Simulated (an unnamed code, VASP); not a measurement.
**TiBr3 in two plane-wave programs**

Aim: how closely do two programs agree when they are given the same cell, functional and k mesh? Of the first pair: The structure shown is the start of the unnamed-code relaxation below; VASP solves that cell, so the two are compared at the walk's first step.

Method: plane waves, with VASP 6.6.1 beside it; PBE, in the unnamed code.

## 1. Set-up

The cell holds 8 atoms: 2 Ti and 6 Br. Its edges and angles: a = 6.513 Å, b = 6.512 Å, c = 29.635 Å, α = 90.0°, β = 90.0°, γ = 120.0°. Vacuum lies along c. The height across the vacuum is the one that the program set for its solve, not the one typed.

As a file:

```cif
data_structure
_symmetry_space_group_name_H-M 'P 1'
_symmetry_Int_Tables_number 1
_cell_length_a 6.5125
_cell_length_b 6.5125
_cell_length_c 29.6352
_cell_angle_alpha 90.000
_cell_angle_beta 90.000
_cell_angle_gamma 120.000
_cell_volume 1088.51
loop_
_atom_site_label
_atom_site_type_symbol
_atom_site_fract_x
_atom_site_fract_y
_atom_site_fract_z
_atom_site_occupancy
Ti1 Ti 0.33333 0.66667 0.31917 1
Ti2 Ti 0.66667 0.33333 0.31917 1
Br3 Br 0.36000 0.00000 0.36840 1
Br4 Br 0.00000 0.36000 0.36840 1
Br5 Br 0.64000 0.64000 0.36840 1
Br6 Br 0.64000 0.00000 0.26995 1
Br7 Br 0.00000 0.64000 0.26995 1
Br8 Br 0.36000 0.36000 0.26995 1
```

## 2. The unnamed code: relaxation, PBE

The unnamed code runs on its default PAW (the set named soft_2) files.

The two programs are compared at the cell with which this relaxation starts, whose forces are those of its first step.

Contents of input.yaml:

```yaml
crystal:
  lattice:
    - [6.5125, 0.0, 0.0]
    - [-3.25625, 5.6399904421, 0.0]
    - [0.0, 0.0, 18.9176]
  atoms:
    - { symbol: Ti, position: [0.3333333333, 0.6666666667, 0.5] }
    - { symbol: Ti, position: [0.6666666667, 0.3333333333, 0.5] }
    - { symbol: Br, position: [0.36, 0.0, 0.5771133759] }
    - { symbol: Br, position: [0.0, 0.36, 0.5771133759] }
    - { symbol: Br, position: [0.64, 0.64, 0.5771133759] }
    - { symbol: Br, position: [0.64, 0.0, 0.4228866241] }
    - { symbol: Br, position: [0.0, 0.64, 0.4228866241] }
    - { symbol: Br, position: [0.36, 0.36, 0.4228866241] }
  periodic: [true, true, false]
kpoints:
  mp_grid: { grid: [6, 6, 1] }
hamiltonian:
  xc: pbe
scf:
  occupations: { method: fermi_dirac, width: 0.02 }
relax:
  f_tol: 0.01
  max_steps: 80
  cell: {}
```

Command:

```sh
dft run input.yaml --threads 4 --pin off --max-ram 14745MiB --backend cpu --events-out ev --progress --plain --runs-dir out
```

Numbers of over 12 decimals in the logs are rounded to 6 here.

Output:

```text
Warning: crystal.periodic: the lattice vector that does not repeat stood 0.000° off the slab's normal, 18.918 Å along it as the deck builds it. The run solves the slab on a vector along the normal, 29.635 Å long, with every atom where it was (on the deck's vector they left 16.00 Å outside them, and the widest stretch free of ions among them is 1.46 Å). A fractional position that the run reports is one of the run's ce [...]
crystal.periodic: the lattice vector that does not repeat stood 0.000° off the slab's normal, 18.918 Å along it as the deck builds it. The run solves the slab on a vector along the normal, 29.635 Å long, with every atom where it was (on the deck's vector they left 16.00 Å outside them, and the widest stretch free of ions among them is 1.46 Å). A fractional position that the run reports is one of the run's cell, which [...]
Engine: dft, aarch64-unknown-linux-gnu
Pseudopotentials: kind: paw
Pseudopotential: Ti, paw, valence charge 12, recommended cutoff 420 eV (normal), Ti.paw
Pseudopotential: Br, paw, valence charge 7, recommended cutoff 420 eV (normal), Br.paw
Functional definition: PBE
  parameter kappa = 0.804
  parameter beta = 0.066725
  exchange = pbe_x(kappa = kappa, mu = beta*pi^2/3)
  correlation = pbe_c(beta = beta)
Crystal: 8 atoms, lattice volume = 1088.514 Å³
Basis set: ecut = 420 eV, 21147 PW (Γ), exchange–correlation on 90×90×400 points (8 copies of the dense FFT grid, shifted against one another)
Bands: 41, of which v1, the nominal top of the filled ones, is band 33 counted from 1 (32 counted from 0)
Symmetry: 12 space group operations
Space group: P-31m (ITA 162), of the structure as read, at distance tolerance 1.0e-4 Å
k-points: 7 of 36
Non-local potential: Ti, projectors of the file, l = 0: 3, l = 1: 2, l = 2: 3, l = 3: 1
Non-local potential: Br, projectors of the file, l = 0: 2, l = 1: 2, l = 2: 2
PAW form: soft (Blöchl's): semilocal exchange-correlation on the pseudo side does not see the compensation charge
PAW one-centre angular grid: Ti, 590 points (default); XC on 64 Gauss nodes
PAW one-centre angular grid: Br, 110 points (default); XC on 64 Gauss nodes
Initial density: superposition of atomic densities (neutral atoms: chi_scale 0, normalization atom), corrected by the library's trained network
[...]
SCF iter   7: F=—  HF=-21707.887898 eV  |F-HF|=—  |Δ(HF+E_count)|=   1.10e-5  Δρ=1.01e-5  dr2=1.06e-6  ethr=1.35e-8  ⟨swp⟩=2.6  Hψ=501  notcnv=0
SCF iter   8: F=-21707.887899 eV  HF=-21707.887899 eV  |F-HF|=1.24e-7  |Δ(HF+E_count)|=   1.00e-6  Δρ=2.31e-6  dr2=7.07e-8  ethr=1.21e-9  ⟨swp⟩=5.7  Hψ=1113  notcnv=0
SCF 3 converged in 8 iterations: F = -21707.887899 eV  dr2 = 7.07e-8
relax step   3: F+E_penalty+E_count = -21707.88789887 eV  Δ(F+E_penalty+E_count) = -5.133e-2 eV  max|allowed force component| = 4.012e-2 eV/Å  Δτ_max = 0.0552 Å  P = -0.332 N/m  Ω = 1067.845 Å³  energy of the carried Pulay correction = +3.233e-4 eV  fix = [c, alpha, beta]  reactions: c -0.000 N/m  (8 SCF iters, dr2 threshold 8.00e-7 eV, accepted)
[...]
relax step   4: F+E_penalty+E_count = -21707.89168977 eV  Δ(F+E_penalty+E_count) = -3.791e-3 eV  max|allowed force component| = 9.079e-4 eV/Å  Δτ_max = 0.0073 Å  P = -0.121 N/m  Ω = 1061.215 Å³  energy of the carried Pulay correction = +4.283e-4 eV  fix = [c, alpha, beta]  reactions: c -0.000 N/m  (7 SCF iters, dr2 threshold 1.65e-7 eV, accepted)
[...]
relax step   5: F+E_penalty+E_count = -21707.89286029 eV  Δ(F+E_penalty+E_count) = -1.171e-3 eV  max|allowed force component| = 6.683e-3 eV/Å  Δτ_max = 0.0054 Å  P = -0.008 N/m  Ω = 1054.276 Å³  energy of the carried Pulay correction = +5.389e-4 eV  fix = [c, alpha, beta]  reactions: c -0.000 N/m  (7 SCF iters, dr2 threshold 2.21e-8 eV, accepted)
[...]
relax step   6: F+E_penalty+E_count = -21707.89226965 eV  Δ(F+E_penalty+E_count) = +5.906e-4 eV  max|allowed force component| = 6.730e-3 eV/Å  Δτ_max = 0.0000 Å  P = -0.006 N/m  Ω = 1054.276 Å³  fix = [c, alpha, beta]  reactions: c -0.000 N/m  stress off target by 6.17e-3 N/m on what of the cell is left free  SCF on the basis re-selected at this cell (its energy is not comparable with the rows above)  (6 SCF iters)
basis re-selected at this cell: Δ(F+E_penalty+E_count) = +5.906e-4 eV, ΔP = +0.002 N/m vs the last step (what re-selecting the basis moved, of the pressure what is left beyond the Pulay correction that the steps carried, after the strain that the cell walked since its last selection, with what the two solves' SCF thresholds leave and, on support functions, any second-order correction that the steps lacked; it is no m [...]
SCF converged after 6 iterations
Free energy (F): -21707.892270 eV
Harris-Foulkes:  -21707.892270 eV  (|F-HF|=6.29e-10)
Internal energy: -21707.869732 eV  (E = F + TS)
E sigma→0 (E₀):  -21707.881001 eV
Entropy (-TS):   -0.022538 eV (-2.817 meV/atom)
Fermi energy:    -4.726821 eV
--- Per-component energies (eV) ---
  E_band       = -1290.402143
  E_kinetic    = 1338.888444
  E_local      = -69169.805739  (includes V_loc(G=0)·N_el)
  E_nonlocal   = 438.763130
  E_hartree    = 33686.499584
  E_xc         = -1778.953347
  E_vxc        = -861.429063  (∫ρ·V_xc dr)
  E_paw        = -15574.558630  (= ΣΔE_a)
  E_vpaw       = -409.817708  (= ΣTr[D̂ρ^β])
  E_aug_tail   = 0.000211  (compensation charges beyond the density's cutoff)
  E_ewald      = 29351.296616
  E_smearing   = -0.022538  (= −TS)
  E_closure    = 0.000000  (closes the sum)
  Σ components = -21707.892270   (vs F -21707.892270, Δ=0.00e0)
--- Forces (eV/Å), atoms counted from 1 ---
  atom   1  Ti     0.00000000     0.00000000    -0.00000000
  atom   2  Ti     0.00000000    -0.00000000     0.00000000
  atom   3  Br    -0.00673010    -0.00000000     0.00244238
  atom   4  Br     0.00336505    -0.00582843     0.00244238
  atom   5  Br     0.00336505     0.00582843     0.00244238
  atom   6  Br     0.00673010     0.00000000    -0.00244238
  atom   7  Br    -0.00336505     0.00582843    -0.00244238
  atom   8  Br    -0.00336505    -0.00582843    -0.00244238
  max |Σ_I F_I| component: 8.67e-19 eV/Å
--- 2D stress c σ (N/m, compression-positive) ---
       -0.006168       0.000000       0.000000
        0.000000      -0.006168      -0.000000
        0.000000      -0.000000      -0.000000
  P = ½ c Tr σ = -0.0062 N/m
--- Relaxed structure (5 steps of the walk, 5 accepted, 1 SCFs on fresh bases) ---
  F+E_penalty+E_count = -21707.89226965 eV   max|allowed force component| = 6.730e-3 eV/Å   (the final SCF, on the basis selected at the relaxed cell)
  cell:  # Å, volume = 1054.2762 Å³
    - [6.409261, 0, 0]
    - [-3.204631, 5.550583, 0]
    - [0, 0, 29.635200]
  atoms:
    - { symbol: Ti, position: [0.333333, 0.666667, 0.319174] }
    - { symbol: Ti, position: [0.666667, 0.333333, 0.319174] }
    - { symbol: Br, position: [0.348302, -3.267990809806289e-19, 0.370325] }
    - { symbol: Br, position: [-2.7755575615628914e-17, 0.348302, 0.370325] }
    - { symbol: Br, position: [0.651698, 0.651698, 0.370325] }
    - { symbol: Br, position: [0.651698, -3.2679908098063084e-19, 0.268024] }
    - { symbol: Br, position: [-1.1102230246251565e-16, 0.651698, 0.268024] }
    - { symbol: Br, position: [0.348302, 0.348302, 0.268024] }
```

Run time: 29 s. Hardware: 4 threads of Arm Neoverse V2, shared host; peak memory 1.6 GiB.

## 3. VASP: single point, PBE, start cell, pair 1

The same cell, functional, mesh and smearing now go to VASP, with its own data sets.

Lines of VASP's logs that name or quote its potential files are left out.

Contents of INCAR:

```
SYSTEM = TiBr3
PREC = Accurate
ENCUT = 400
EDIFF = 1E-06
NELM = 120
ISMEAR = -1
SIGMA = 0.02
LREAL = .FALSE.
ALGO = Normal
GGA = PE
NBANDS = 41
LASPH = .TRUE.
LORBIT = 11
LWAVE = .FALSE.
LCHARG = .FALSE.
ISIF = 2
LDIPOL = .TRUE.
IDIPOL = 3
DIPOL = 0.5 0.5 0.319
LVHAR = .TRUE.
GGA_COMPAT = .FALSE.
NELMDL = -8
KPAR = 2
```

Contents of POSCAR:

```
TiBr3
1.0
    6.5125000000      0.0000000000      0.0000000000
   -3.2562500000      5.6399900000      0.0000000000
    0.0000000000      0.0000000000     29.6352000000
Ti Br
2 6
Direct
    0.3333333924      0.6666667849      0.3191744952
    0.6666667257      0.3333334516      0.3191744952
    0.3600000679      0.0000001182      0.3683997409
    0.0000000591      0.3600001271      0.3683997409
    0.6400000502      0.6400001094      0.3683997409
    0.6400000502      0.0000001182      0.2699492496
    0.0000000591      0.6400001094      0.2699492496
    0.3600000679      0.3600001271      0.2699492496
```

Contents of KPOINTS:

```
Automatic mesh
0
Gamma
6 6 1
0 0 0
```

PAW data sets: Ti_sv and Br (PBE family, release 64).

Command:

```sh
mpirun -np 2 vasp_std
```

Output:

```text
[banner, memory and clock lines left out]
running    2 mpi-ranks, on    1 nodes
 distrk:  each k-point on    1 cores,    2 groups
 distr:  one band on    1 cores,    1 groups

 POSCAR found type information on POSCAR TiBr
 POSCAR found :  2 types and       8 ions
 LDA part: xc-table for (Slater+PW92), standard interpolation
 POSCAR, INCAR and KPOINTS ok, starting setup
 FFT: planning ... GRIDC
 FFT: planning ... GRID_SOFT
 FFT: planning ... GRID
 WAVECAR not read
 entering main loop
       N       E                     dE             d eps       ncg     rms          rms(c)
DAV:   1     0.568828199226E+03    0.56883E+03   -0.22662E+04   694   0.953E+02
DAV:   2     0.717607386110E+02   -0.49707E+03   -0.48690E+03   845   0.254E+02
DAV:   3    -0.322760753463E+02   -0.10404E+03   -0.10355E+03   811   0.109E+02
DAV:   4    -0.388323185822E+02   -0.65562E+01   -0.65340E+01   836   0.312E+01
DAV:   5    -0.392801289680E+02   -0.44781E+00   -0.44758E+00   828   0.547E+00
DAV:   6    -0.392860296545E+02   -0.59007E-02   -0.58994E-02   820   0.878E-01
DAV:   7    -0.392861822219E+02   -0.15257E-03   -0.15255E-03   820   0.136E-01
DAV:   8    -0.392861862693E+02   -0.40475E-05   -0.40469E-05   828   0.210E-02    0.149E+01
DAV:   9    -0.353428645736E+02    0.39433E+01   -0.24896E+01   862   0.336E+01    0.812E+00
DAV:  10    -0.350147601536E+02    0.32810E+00   -0.52678E+00   749   0.169E+01    0.418E+00
DAV:  11    -0.348956278140E+02    0.11913E+00   -0.89916E-01   735   0.700E+00    0.156E+00
DAV:  12    -0.348688366025E+02    0.26791E-01   -0.12204E-01   785   0.268E+00    0.376E-01
DAV:  13    -0.348676096731E+02    0.12269E-02   -0.76764E-03   802   0.531E-01    0.286E-01
DAV:  14    -0.348682212619E+02   -0.61159E-03   -0.26468E-03   915   0.363E-01    0.245E-01
[...]
DAV:  21    -0.348679627518E+02   -0.98871E-04   -0.33134E-06   588   0.803E-03    0.275E-03
DAV:  22    -0.348680224602E+02   -0.59708E-04   -0.18083E-06   530   0.558E-03    0.343E-03
DAV:  23    -0.348680309892E+02   -0.85290E-05   -0.72574E-07   481   0.440E-03    0.143E-03
DAV:  24    -0.348680525942E+02   -0.21605E-04   -0.71668E-07   497   0.252E-03    0.302E-03
DAV:  25    -0.348680575909E+02   -0.49967E-05   -0.15019E-07   473   0.119E-03    0.850E-04
DAV:  26    -0.348680624138E+02   -0.48229E-05   -0.14960E-07   473   0.127E-03    0.102E-03
DAV:  27    -0.348680646504E+02   -0.22366E-05   -0.72229E-08   473   0.124E-03    0.409E-04
DAV:  28    -0.348680655993E+02   -0.94883E-06   -0.31493E-08   473   0.785E-04
   1 F= -.34868066E+02 E0= -.34853425E+02  d E =-.292802E-01
```

[end of part 1 of 2]

[Lines on the potential files, build, host, timing and source positions are cut from VASP's logs without a mark.]

[Logs are printed without paths, hosts, clocks, repeated set-up lines and the standing remarks that a program may print on its own settings, such as how far it seeks lower states.]

[Hosts, paths, dates, database ids (printed as entryN), source tags and the programs' standing remarks are cut or masked in the printed files.]

[VASP runs that did not converge can be left out without a line of their own.]
